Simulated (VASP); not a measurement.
A run of VASP 6.6.1:

File INCAR:

```
ALGO = Fast ; DIPOL = 0.5 0.5 0.518
EDIFF = 1E-6 ; ENCUT = 520
GGA = PE ; IDIPOL = 3
ISIF = 2 ; ISMEAR = 0
IVDW = 12 ; LASPH = True
LCHARG = True ; LDIPOL = True
LELF = True ; LREAL = Auto
LVACPOTAV = True ; LVHAR = True
LWAVE = False ; NBANDS = 138
NELM = 80 ; PREC = Accurate
SIGMA = 0.05
```

Contents of KPOINTS:

```
k-points
0
Gamma
  9 9 1
```

File POSCAR:

```
Ru15C8
1.0
    4.9200000000      0.0000000000      0.0000000000
   -2.4600000000      4.2608449866      0.0000000000
    0.0000000000      0.0000000000     27.8640000000
Ru C
15 8
Direct
    0.0000000000      0.0000000000      0.2871088142
    0.3333333333      0.6666666667      0.2871088142
    0.6666666667      0.3333333333      0.2871088142
    0.3333333333      0.3333333333      0.3639463107
    0.6666666667      1.0000000000      0.3639463107
    0.0000000000      0.6666666667      0.3639463107
    0.0000000000      0.0000000000      0.4380638941
    0.3333333333      0.6666666667      0.4377830037
    0.6666666667      0.3333333333      0.4380638941
    0.3333333333      0.3344235815      0.5127962439
    0.6655764185      0.9989097519      0.5127962439
    0.0010902481      0.6666666667      0.5127962439
    0.0000000000      0.0000000000      0.5843978196
    0.3333333333      0.6666666667      0.5841695222
    0.6666666667      0.3333333333      0.5843978196
    0.0000000000      0.0000000000      0.6688483748
    0.1670388060      0.3346345762      0.6712035092
    0.0013012428      0.5003721393      0.6712035092
    0.1675957702      0.8329611940      0.6712035092
    0.4990708965     -0.0013012428      0.6712035092
    0.6666666667      0.3333333333      0.6688483748
    0.4996278607      0.5009291035      0.6712035092
    0.6653654238      0.8324042298      0.6712035092
```

Potentials or basis: VASP PAW PBE potentials, release 64 (Ru_pv, C).

The run is started by

```sh
$ cat potpaw_PBE.64/Ru_pv/POTCAR potpaw_PBE.64/C/POTCAR > POTCAR
$ mpirun -np 1 vasp_std > vasp.out
```

Hardware: 1 thread of AMD EPYC 9R45 (Zen 5), on a shared host.

Task: Estimate the wall time of this run.

Result: Wall time 43 min on 1 thread of AMD EPYC 9R45 (Zen 5), with other jobs on the host, peak memory 1 GiB. Counts: scf iterations 38, k points 12.
